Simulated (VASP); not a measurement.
Computed with PBEsol GGA, VASP's PBE PAW potentials (set 64) (plane waves; VASP).

The input files of a VASP run:

POSCAR:
```
NaI
1.0
  0.0000000000   2.6122978761   2.6122978761
  2.6122978761   0.0000000000   2.6122978761
  2.6122978761   2.6122978761   0.0000000000
Na I
1 1
Cartesian
  2.6122978761   5.2245957522   2.6122978761
  2.6122978761   2.6122978761   2.6122978761
```

File KPOINTS:
```
kpoints
0
G
9 9 9
0 0 0
```

### INCAR
```
SYSTEM = NaI
PREC = Accurate
ENCUT = 500
EDIFF = 1E-6
NELM = 100
ALGO = Normal
LREAL = .FALSE.
LASPH = .TRUE.
ISMEAR = 0
SIGMA = 0.05
GGA = PS
LMAXMIX = 4
LWAVE = .FALSE.
LCHARG = .FALSE.
IBRION = 2
ISIF = 3
NSW = 40
EDIFFG = -0.02
PSTRESS = 450
```

POTCAR, in this order: Na_pv I (PBE.64 set). Program: vasp_std.

Output of the run:

File OSZICAR:
```
       N       E                     dE             d eps       ncg     rms          rms(c)
DAV:   1     0.837966245503E+02    0.83797E+02   -0.72349E+03   778   0.129E+03
DAV:   2     0.163226382212E+01   -0.82164E+02   -0.77032E+02   814   0.274E+02
DAV:   3    -0.330130610794E+01   -0.49336E+01   -0.48978E+01   953   0.669E+01
DAV:   4    -0.340860333294E+01   -0.10730E+00   -0.10724E+00   959   0.934E+00
DAV:   5    -0.341175975870E+01   -0.31564E-02   -0.31563E-02   949   0.171E+00    0.373E+00
DAV:   6    -0.333571095082E+01    0.76049E-01   -0.68221E-02  1086   0.308E+00    0.250E+00
DAV:   7    -0.331176353379E+01    0.23947E-01   -0.71358E-02   988   0.287E+00    0.736E-01
DAV:   8    -0.331126372640E+01    0.49981E-03   -0.36489E-03   872   0.789E-01    0.512E-02
DAV:   9    -0.331125622729E+01    0.74991E-05   -0.13059E-04  1049   0.224E-01    0.289E-02
DAV:  10    -0.331125530433E+01    0.92297E-06   -0.73203E-06   998   0.437E-02
   1 F= 0.67025702E+01 E0= 0.67025702E+01  d E =0.670257E+01
```

### OUTCAR
```
------------------------ aborting loop because EDIFF is reached ----------------------------------------
  FORCE on cell =-STRESS in cart. coord.  units (eV):
  Direction    XX          YY          ZZ          XY          YZ          ZX
  --------------------------------------------------------------------------------------
  Total       10.0012314     10.0012314     10.0012314      0.0000000      0.0000000     -0.0000000
  in kB      449.4340464    449.4340464    449.4340464      0.0000000      0.0000000     -0.0000000
  external PRESSURE =      -0.5659536 kB  Pullay stress =     450.0000000 kB
  volume of cell :       35.65
      direct lattice vectors                 reciprocal lattice vectors
     0.000000000  2.612297876  2.612297876    -0.191402368  0.191402368  0.191402368
     2.612297876  0.000000000  2.612297876     0.191402368 -0.191402368  0.191402368
     2.612297876  2.612297876  0.000000000     0.191402368  0.191402368 -0.191402368
  FREE ENERGIE OF THE ION-ELECTRON SYSTEM (eV)
  ---------------------------------------------------
  free  energy   TOTEN  =        -3.3112553043 eV

  energy  without entropy=       -3.3112553043  energy(sigma->0) =       -3.31125530
  enthalpy is  TOTEN    =         6.7025701925 eV   P V=       10.0138254968

 reached required accuracy - stopping structural energy minimisation
```
(Selected blocks of OUTCAR.)

The compound is NaI in the rock salt structure. It was relaxed first under an external pressure of 45 GPa.
